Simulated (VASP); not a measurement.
Consider the following.

```
CELL_PARAMETERS angstrom
      5.06927     0.00000     0.00000
      0.00000     5.06927     0.00000
      0.00000     0.00000     5.06927
ATOMIC_POSITIONS crystal
  Mn 0.50016 0.50794 0.50706
  Tl 0.99412 0.99166 0.99940
  Cl 0.00832 0.51239 0.50600
  Cl 0.52089 0.98506 0.49984
  Cl 0.47650 0.50294 0.98770
```

Level of theory: LDA (Ceperley-Alder, Perdew-Zunger), VASP's LDA PAW potentials (set 64) (plane waves; VASP 6.6.1). Settings: 300 eV cut-off, 3×3×3 Γ-centred mesh, Fermi-Dirac smearing of 0.020 eV, potentials Mn_pv Tl_d Cl.

At this cut-off the stress carries a Pulay error, which pulls relaxed volumes low. The run has a spin-polarised start. Other spin orders were not tried in this run.

### Question
Give the force on each atom (eV/Å).

### Answer

```json
[
 {"atom": "Mn1", "Fx": "0.024", "Fy": "-0.120", "Fz": "-0.087"},
 {"atom": "Tl2", "Fx": "0.001", "Fy": "-0.043", "Fz": "-0.012"},
 {"atom": "Cl3", "Fx": "-0.151", "Fy": "-0.118", "Fz": "-0.098"},
 {"atom": "Cl4", "Fx": "-0.005", "Fy": "0.370", "Fz": "-0.075"},
 {"atom": "Cl5", "Fx": "0.131", "Fy": "-0.089", "Fz": "0.272"}
]
```

### Question
Give the stress tensor in GPa (positive for a compressed cell).

### Answer

```
-4.75  -0.03   0.08
-0.03  -4.56  -0.06
 0.08  -0.06  -4.61
```
The pressure is its mean diagonal, -4.64 GPa.

The structure comes from a computed database's MnTlCl3 entry; how it stands against other phases isn't given here. The cell was not relaxed at this level, atoms are displaced from their ideal sites.
